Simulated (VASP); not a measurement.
Calculation: LDA (Ceperley-Alder, Perdew-Zunger), VASP's LDA PAW potentials (set 64) (plane waves; VASP 6.6.1).

The input files of a VASP run:

**KPOINTS**
```
k-points along high-symmetry lines
8
Line-mode
Reciprocal
  0.000000   0.000000   0.000000 ! GAMMA
 -0.500000   0.500000   0.000000 ! Y

 -0.500000   0.500000   0.000000 ! Y
 -0.285937   0.714063   0.000000 ! C_0

  0.285937   0.285937   0.000000 ! SIGMA_0
  0.000000   0.000000   0.000000 ! GAMMA

  0.000000   0.000000   0.000000 ! GAMMA
  0.000000   0.000000   0.500000 ! Z

  0.000000   0.000000   0.500000 ! Z
  0.285937   0.285937   0.500000 ! A_0

 -0.285937   0.714063   0.500000 ! E_0
 -0.500000   0.500000   0.500000 ! T

 -0.500000   0.500000   0.500000 ! T
 -0.500000   0.500000   0.000000 ! Y

  0.000000   0.000000   0.000000 ! GAMMA
  0.000000   0.500000   0.000000 ! S

  0.000000   0.500000   0.000000 ! S
  0.000000   0.500000   0.500000 ! R

  0.000000   0.500000   0.500000 ! R
  0.000000   0.000000   0.500000 ! Z

  0.000000   0.000000   0.500000 ! Z
 -0.500000   0.500000   0.500000 ! T
```

**INCAR**
```
! general
SYSTEM   =  ZrSi
PREC     =  Accurate
ENCUT    =  400   ! plane-wave cut-off (eV)
LREAL    =  .FALSE.   ! projection in real space or not
LASPH    =  .TRUE.   ! aspherical one-centre terms
ICHARG   =  11   ! fixed density

! electronic loop
EDIFF    =  1E-7   ! SCF stop (eV)
NELM     =  100   ! most electronic steps
ALGO     =  Normal   ! blocked Davidson
LMAXMIX  =  4   ! l cut-off of mixed one-centre charges

! smearing
ISMEAR   =  0   ! Gaussian
SIGMA    =  0.05   ! width (eV)

! output
LWAVE    =  .FALSE.
LCHARG   =  .FALSE.
LORBIT   =  11
```

### POSCAR
```
ZrSi
5.2476920
  0.3537390204  -0.9353442366   0.0000000000
  0.3537390204   0.9353442366   0.0000000000
  0.0000000000   0.0000000000   0.7081568569
Zr Si
2 2
Direct
  0.6449425055   0.3550574945   0.2500000000
  0.3550574945   0.6449425055   0.7500000000
  0.9212779372   0.0787220628   0.2500000000
  0.0787220628   0.9212779372   0.7500000000
```

POTCAR, in this order: Zr_sv Si (LDA.64 set). Program: vasp_std. Read from the step before: CHGCAR.

What VASP printed:

File OSZICAR:
```
       N       E                     dE             d eps       ncg     rms          rms(c)
DAV:   1     0.215118296972E+03    0.21512E+03   -0.14570E+04  3520   0.126E+03
DAV:   2    -0.151278075118E+02   -0.23025E+03   -0.22386E+03  4240   0.368E+02
DAV:   3    -0.332436995720E+02   -0.18116E+02   -0.17726E+02  6360   0.738E+01
DAV:   4    -0.339461760217E+02   -0.70248E+00   -0.69808E+00  4524   0.153E+01
DAV:   5    -0.339758250250E+02   -0.29649E-01   -0.29613E-01  5380   0.242E+00
DAV:   6    -0.339762202434E+02   -0.39522E-03   -0.39503E-03  4604   0.306E-01
DAV:   7    -0.339762297812E+02   -0.95378E-05   -0.95377E-05  5456   0.390E-02
DAV:   8    -0.339762300664E+02   -0.28515E-06   -0.28407E-06  4512   0.570E-03
DAV:   9    -0.339762300803E+02   -0.13936E-07   -0.14942E-07  3252   0.891E-04
   1 F= -.33976230E+02 E0= -.33975300E+02  d E =-.186073E-02
```

### OUTCAR
```
 val. band max:       10.6053998536   @ k =   0.0000   0.0714   0.0000

 cond. band min:      10.6229005466   @ k =   0.2859   0.2859   0.0000



 k-point     1 :       0.0000    0.0000    0.0000
  band No.  band energies     occupation
      1     -37.8990      2.00000
      2     -37.8113      2.00000
      3     -16.3661      2.00000
      4     -16.1815      2.00000
      5     -16.1527      2.00000
      6     -16.0231      2.00000
      7     -15.9264      2.00000
      8     -15.9034      2.00000
      9      -1.0780      2.00000
     10       3.4344      2.00000
     11       7.0671      2.00000
     12       7.7306      2.00000
     13       7.8635      2.00000
     14       7.9874      2.00000
     15       9.6081      2.00000
     16      10.9254      0.00000
     17      10.9401      0.00000
     18      11.5874      0.00000
     19      11.9260      0.00000
     20      12.5583      0.00000

 k-point     2 :      -0.0714    0.0714    0.0000
  band No.  band energies     occupation
      1     -37.8981      2.00000
      2     -37.8122      2.00000
      3     -16.3610      2.00000
      4     -16.1788      2.00000
      5     -16.1555      2.00000
      6     -16.0201      2.00000
      7     -15.9292      2.00000
      8     -15.9100      2.00000
      9      -1.0520      2.00000
     10       3.4071      2.00000
     11       7.0302      2.00000
     12       7.8047      2.00000
     13       7.8452      2.00000
     14       8.0006      2.00000
     15       9.5390      2.00000
     16      10.9536      0.00000
     17      10.9646      0.00000
     18      11.4841      0.00000
     19      12.0436      0.00000
     20      12.6222      0.00000

 k-point     3 :      -0.1429    0.1429    0.0000
  band No.  band energies     occupation
      1     -37.8954      2.00000
      2     -37.8149      2.00000
      3     -16.3457      2.00000
      4     -16.1710      2.00000
      5     -16.1630      2.00000
      6     -16.0126      2.00000
...
```

The density is held fixed in this step, so its total energy and stress have no physical meaning.

The structure comes from a computed database's ZrSi entry (Cmcm); how it stands against other phases isn't given here. It was relaxed first.
